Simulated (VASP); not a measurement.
Computed with r2SCAN meta-GGA, VASP's PBE PAW potentials (set 64) (plane waves; VASP).

Input for VASP

### INCAR
```
ENCUT=400   # plane-wave cut-off (eV)
NELM=100   # most electronic steps
LASPH=.TRUE.   # aspherical one-centre terms
SYSTEM=MoP
ISMEAR=1   # Methfessel-Paxton
ALGO=Normal   # blocked Davidson
METAGGA=R2SCAN
IBRION=1   # quasi-Newton
EDIFF=1E-8   # SCF stop (eV)
NSW=30
LWAVE=.FALSE.
ISIF=2   # forces and stress, cell fixed
LCHARG=.FALSE.
PREC=Accurate
EDIFFG=-0.001   # ionic stop
LMIXTAU=.TRUE.
SIGMA=0.1   # width (eV)
LMAXMIX=4   # l cut-off of mixed one-centre charges
LREAL=.FALSE.
```

**POSCAR**
```
MoP
1.0
  3.2337425720   0.0000000000   0.0000000000
 -1.6168712860   2.8005028818   0.0000000000
  0.0000000000   0.0000000000   3.1806965864
Mo P
1 1
Cart
  0.0000000000   0.0000000000   0.0000000000
 -0.0000016169   1.8670028547   1.5903482932
```

### KPOINTS
```
Automatic mesh
0
Gamma
12 12 10
0 0 0
```

POTCAR, in this order: Mo_sv P (PBE.64 set). Program: vasp_std.

**Question.** Estimate the energy per atom (σ→0), band gap (on the k-mesh).

**Answer.** 
| Item | Result |
|---|---|
| energy per atom (σ→0) | -18.229 eV/atom |
| band gap (on the k-mesh) | none (metal, semimetal or under 0.01 eV) |

OSZICAR:
```
...
DAV:  20    -0.364582961847E+02    0.13053E-06   -0.16510E-09  1517   0.398E-04    0.606E-05
DAV:  21    -0.364582963862E+02   -0.20146E-06   -0.42040E-10  1517   0.230E-04    0.221E-05
DAV:  22    -0.364582963434E+02    0.42770E-07   -0.61912E-11  1507   0.733E-05    0.331E-05
DAV:  23    -0.364582963569E+02   -0.13486E-07   -0.11006E-11  1507   0.431E-05    0.123E-05
DAV:  24    -0.364582963452E+02    0.11700E-07   -0.56597E-12  1502   0.243E-05    0.129E-05
DAV:  25    -0.364582963565E+02   -0.11302E-07   -0.68287E-13  1502   0.165E-05    0.711E-06
DAV:  26    -0.364582963529E+02    0.36621E-08    0.38428E-13  1502   0.445E-06
   1 F= -.36458296E+02 E0= -.36458270E+02  d E =-.364583E+02
```

The structure comes from a computed database's MoP entry (P-6m2); how it stands against other phases isn't given here. It was relaxed first. The start is the result of an earlier pass. The electron count is odd and the run is not spin-polarised, which forces a metal.
